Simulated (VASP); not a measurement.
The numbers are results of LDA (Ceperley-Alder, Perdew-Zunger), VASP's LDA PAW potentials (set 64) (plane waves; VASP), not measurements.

A VASP calculation is set up with these files.

File POSCAR:
```
InSb
1
   -0.0000000000     3.0698414109     3.0698414109
    3.0698414109     0.0000000000     3.0698414109
    3.0698414109     3.0698414109    -0.0000000000
In Sb
1 1
Direct
  0.0000000000   0.0000000000   0.0000000000
  0.2500000000   0.2500000000   0.2500000000
```

INCAR:
```
! general
SYSTEM  = InSb
PREC    = Accurate
ENCUT   = 500   ! plane-wave cut-off (eV)
LREAL   = .FALSE.   ! projection in real space or not
LASPH   = .TRUE.

! electronic loop
EDIFF   = 1E-6
NELM    = 100   ! most electronic steps
ALGO    = Normal   ! blocked Davidson
LMAXMIX = 4

! smearing
ISMEAR  = 0   ! Gaussian
SIGMA   = 0.05

! ions
IBRION  = 2   ! conjugate gradients
NSW     = 40   ! most ionic steps
ISIF    = 3   ! ions, shape and volume
EDIFFG  = -0.02   ! ionic stop
PSTRESS = 200   ! kbar

! output
LWAVE   = .FALSE.
LCHARG  = .FALSE.
```

File KPOINTS:
```
Automatic mesh
0
Gamma
8 8 8
0 0 0
```

POTCAR, in this order: In_d Sb (LDA.64 set). Program: vasp_std.

What VASP printed:

**OSZICAR**
```
       N       E                     dE             d eps       ncg     rms          rms(c)
DAV:   1     0.112489033219E+03    0.11249E+03   -0.80100E+03   754   0.141E+03
DAV:   2    -0.824613888764E+00   -0.11331E+03   -0.10996E+03   819   0.308E+02
DAV:   3    -0.797223627925E+01   -0.71476E+01   -0.71138E+01   952   0.853E+01
DAV:   4    -0.816085962401E+01   -0.18862E+00   -0.18856E+00   890   0.163E+01
DAV:   5    -0.816937760071E+01   -0.85180E-02   -0.85178E-02  1076   0.284E+00    0.565E+00
DAV:   6    -0.800470975822E+01    0.16467E+00   -0.20306E-01   988   0.896E+00    0.316E+00
DAV:   7    -0.795894403372E+01    0.45766E-01   -0.11545E-01   956   0.391E+00    0.675E-01
DAV:   8    -0.795722386656E+01    0.17202E-02   -0.10085E-02  1085   0.150E+00    0.499E-01
DAV:   9    -0.795723844152E+01   -0.14575E-04   -0.60061E-04   837   0.243E-01    0.106E-01
DAV:  10    -0.795724380461E+01   -0.53631E-05   -0.27626E-05  1056   0.447E-02    0.444E-02
DAV:  11    -0.795724679429E+01   -0.29897E-05   -0.81496E-06   854   0.410E-02    0.136E-02
DAV:  12    -0.795724672581E+01    0.68483E-07   -0.37099E-07   462   0.112E-02
   1 F= -.73458576E+00 E0= -.73458576E+00  d E =-.734586E+00
       N       E                     dE             d eps       ncg     rms          rms(c)
DAV:   1    -0.206837464749E+02   -0.12726E+02   -0.25065E+02   959   0.271E+02    0.340E+01
DAV:   2    -0.645321731465E+01    0.14231E+02   -0.50068E+01   884   0.271E+02    0.664E+00
DAV:   3    -0.575503944404E+01    0.69818E+00   -0.28104E+00   907   0.175E+01    0.624E+00
DAV:   4    -0.558747509328E+01    0.16756E+00   -0.52062E-01   908   0.840E+00    0.303E+00
DAV:   5    -0.559425491386E+01   -0.67798E-02   -0.24634E-02  1132   0.193E+00    0.134E+00
DAV:   6    -0.559544989052E+01   -0.11950E-02   -0.75955E-03  1120   0.143E+00    0.343E-01
DAV:   7    -0.559542482209E+01    0.25068E-04   -0.69145E-04   838   0.318E-01    0.111E-01
DAV:   8    -0.559543708300E+01   -0.12261E-04   -0.40504E-05  1221   0.103E-01    0.216E-02
DAV:   9    -0.559543446023E+01    0.26228E-05   -0.66953E-06   929   0.374E-02    0.148E-02
DAV:  10    -0.559543451715E+01   -0.56925E-07   -0.34369E-07   427   0.571E-03
   2 F= -.10201995E+00 E0= -.10200524E+00  d E =0.632566E+00
       N       E                     dE             d eps       ncg     rms          rms(c)
DAV:   1    -0.128388048602E+02   -0.72434E+01   -0.16350E+02   939   0.362E+02    0.131E+01
DAV:   2    -0.854651076301E+01    0.42923E+01   -0.10044E+01   939   0.699E+01    0.561E+00
DAV:   3    -0.757829507723E+01    0.96822E+00   -0.33964E+00   997   0.399E+01    0.134E+00
DAV:   4    -0.754598037716E+01    0.32315E-01   -0.21986E-01   904   0.704E+00    0.905E-01
DAV:   5    -0.753548617631E+01    0.10494E-01   -0.12472E-02  1143   0.109E+00    0.456E-01
DAV:   6    -0.753320149261E+01    0.22847E-02   -0.46572E-03  1019   0.173E+00    0.180E-01
DAV:   7    -0.753268793804E+01    0.51355E-03   -0.19776E-03   934   0.897E-01    0.732E-02
DAV:   8    -0.753266780286E+01    0.20135E-04   -0.10593E-04   929   0.193E-01    0.321E-02
DAV:   9    -0.753266341775E+01    0.43851E-05   -0.96828E-06  1040   0.332E-02    0.157E-02
DAV:  10    -0.753266196121E+01    0.14565E-05   -0.40175E-06   669   0.541E-02    0.288E-03
DAV:  11    -0.753266193107E+01    0.30143E-07   -0.21546E-07   387   0.681E-03
   3 F= -.90309524E+00 E0= -.90309524E+00  d E =-.168509E+00
       N       E                     dE             d eps       ncg     rms          rms(c)
DAV:   1    -0.750619251213E+01    0.26469E-01   -0.88457E-02   944   0.675E+00    0.405E-01
DAV:   2    -0.750301991788E+01    0.31726E-02   -0.70977E-03   924   0.225E+00    0.133E-01
DAV:   3    -0.750252927439E+01    0.49064E-03   -0.13601E-03  1014   0.879E-01    0.856E-02
DAV:   4    -0.750251648912E+01    0.12785E-04   -0.59849E-05   779   0.802E-02    0.584E-02
DAV:   5    -0.750250342987E+01    0.13059E-04   -0.11441E-05   959   0.367E-02    0.233E-02
DAV:   6    -0.750250245406E+01    0.97581E-06   -0.13249E-06   496   0.144E-02
   4 F= -.90372978E+00 E0= -.90372978E+00  d E =-.169144E+00
```

**OUTCAR**
```
------------------------ aborting loop because EDIFF is reached ----------------------------------------
  FORCE on cell =-STRESS in cart. coord.  units (eV):
  Direction    XX          YY          ZZ          XY          YZ          ZX
  --------------------------------------------------------------------------------------
  Total        6.5667385      6.5667385      6.5667385      0.0000000     -0.0000000      0.0000000
  in kB      199.0290873    199.0290873    199.0290873      0.0000000     -0.0000000      0.0000000
  external PRESSURE =      -0.9709127 kB  Pullay stress =     200.0000000 kB
  volume of cell :       52.86
      direct lattice vectors                 reciprocal lattice vectors
    -0.000000000  2.978776503  2.978776503    -0.167854151  0.167854151  0.167854151
     2.978776503  0.000000000  2.978776503     0.167854151 -0.167854151  0.167854151
     2.978776503  2.978776503  0.000000000     0.167854151  0.167854151 -0.167854151
  FREE ENERGIE OF THE ION-ELECTRON SYSTEM (eV)
  ---------------------------------------------------
  free  energy   TOTEN  =        -7.5025024541 eV

  energy  without entropy=       -7.5025024541  energy(sigma->0) =       -7.50250245
  enthalpy is  TOTEN    =        -0.9037297839 eV   P V=        6.5987726702

 reached required accuracy - stopping structural energy minimisation
```
(Selected blocks of OUTCAR.)

File CONTCAR:
```
InSb
   1.00000000000000
    -0.0000000000000000    2.9787765027133108    2.9787765027133108
     2.9787765027133108    0.0000000000000000    2.9787765027133108
     2.9787765027133108    2.9787765027133108    0.0000000000000000
  In              Sb
     1     1
Direct
     1.0000000000000000    0.0000000000000000    0.0000000000000000
     0.2500000000000000    0.2500000000000000    0.2500000000000000
```

File OUTCAR:
```
 val. band max:        8.0361168292   @ k =   0.0000   0.0000   0.0000

 cond. band min:       8.7307087784   @ k =   0.3750   0.3750   0.0000


 Fermi energy:         8.3181505202

 k-point     1 :       0.0000    0.0000    0.0000
  band No.  band energies     occupation
      1      -7.3707      2.00000
      2      -7.3707      2.00000
      3      -7.3707      2.00000
      4      -7.1838      2.00000
      5      -7.1838      2.00000
      6      -4.6760      2.00000
      7       8.0361      2.00000
      8       8.0361      2.00000
      9       8.0361      2.00000
     10       9.1842      0.00000
     11      10.8177      0.00000
     12      10.8177      0.00000
     13      10.8177      0.00000

 k-point     2 :       0.1250    0.0000    0.0000
  band No.  band energies     occupation
      1      -7.3925      2.00000
      2      -7.3628      2.00000
      3      -7.3628      2.00000
      4      -7.1849      2.00000
      5      -7.1849      2.00000
      6      -4.4721      2.00000
      7       6.1231      2.00000
      8       7.6989      2.00000
      9       7.6989      2.00000
     10       9.6870      0.00000
     11      11.2302      0.00000
     12      11.2302      0.00000
     13      11.6676      0.00000

 k-point     3 :       0.2500    0.0000    0.0000
  band No.  band energies     occupation
      1      -7.4415      2.00000
      2      -7.3453      2.00000
      3      -7.3453      2.00000
      4      -7.1858      2.00000
      5      -7.1858      2.00000
      6      -3.8912      2.00000
      7       3.7594      2.00000
      8       7.1226      2.00000
      9       7.1226      2.00000
     10       9.3314      0.00000
     11      11.7645      0.00000
     12      11.7645      0.00000
     13      13.4851      0.00000

 k-point     4 :       0.3750    0.0000    0.0000
  band No.  band energies     occupation
      1      -7.4868      2.00000
      2      -7.3308      2.00000
      3      -7.3308      2.00000
...
```

Energy and stress use the plane-wave basis of the starting cell. Unless said otherwise, spin-orbit coupling is left out, though it shifts the bands of the heavy elements here.

The compound is InSb in the zinc blende structure. This run relaxes it under an external pressure of 20 GPa. Real InSb turns into denser, metallic phases well below this pressure, so the compressed zinc blende cell and its gap are hypothetical. Symmetry was kept, so distortions that lower it aren't found.
